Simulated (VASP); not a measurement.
VASP runs on Fe2SrP2 (space group I4/mmm) share one base input (PBEsol GGA, plane waves, VASP's PBE PAW potentials (set 64)) and change the settings named in each case.

**KPOINTS**
```
kpoints
0
gamma
 7 7 7
```

### INCAR
```
# general
SYSTEM  = Sr(FeP)2
PREC    = Accurate
ENCUT   = 300   # plane-wave cut-off (eV)
LREAL   = .FALSE.
LASPH   = .TRUE.

# electronic loop
EDIFF   = 1E-6   # SCF stop (eV)
NELM    = 100   # most electronic steps
ALGO    = Normal
LMAXMIX = 4

# smearing
ISMEAR  = 0   # Gaussian
SIGMA   = 0.272

# functional
GGA     = PS

# ions
ISIF    = 2

# output
LWAVE   = .FALSE.
LCHARG  = .FALSE.
```

### POSCAR
```
Sr(FeP)2
1.0
 -1.9065700000   1.9065700000   5.7047930000
  1.9065700000  -1.9065700000   5.7047930000
  1.9065700000   1.9065700000  -5.7047930000
Sr Fe P
1 2 2
Cartesian
  0.0000000000   0.0000000000   0.0000000000
  0.0000000000   1.9065700000   2.8523965000
  1.9065700000   0.0000000000   2.8523965000
  0.0000000000  -0.0000000000   7.4828628822
 -0.0000000000   0.0000000000   3.9267231178
```

POTCAR, in this order: Sr_sv Fe P (PBE.64 set). Program: vasp_std.

```
change                                                                                                                                                  E (eV/atom)  P (GPa)  −TS (eV)
------------------------------------------------------------------------------------------------------------------------------------------------------  -----------  -------  --------
base run                                                                                                                                                    -7.1508    -3.88   -0.0892
GGA removed, POTCAR Sr_sv Fe P (LDA.64 set)                                                                                                                     [?]      [?]       [?]
GGA_COMPAT = .FALSE., LNONCOLLINEAR = .TRUE., LSORBIT = .TRUE., MAGMOM = 0.0 0.0 0.0 0.0 0.0 0.0 0.0 0.0 0.0 0.0 0.0 0.0 0.0 0.0 0.0, program vasp_ncl      -7.1707    -3.86   -0.0896
KPOINTS 1×1×1 Γ-centred mesh                                                                                                                                    [?]      [?]       [?]
```

What belongs in the gaps?

- KPOINTS 1×1×1 Γ-centred mesh, E (eV/atom): -6.1298
- KPOINTS 1×1×1 Γ-centred mesh, P (GPa): 3.22
- KPOINTS 1×1×1 Γ-centred mesh, −TS (eV): -0.2431
- GGA removed, POTCAR Sr_sv Fe P (LDA.64 set), E (eV/atom): -7.4838
- GGA removed, POTCAR Sr_sv Fe P (LDA.64 set), P (GPa): -7.46
- GGA removed, POTCAR Sr_sv Fe P (LDA.64 set), −TS (eV): -0.0886

Energies of different potentials or functionals have different zeros.

The structure comes from a computed database's Fe2SrP2 entry; how it stands against other phases isn't given here. The cell was not relaxed at this level. The run is not spin-polarised, so no magnetic state was tried.
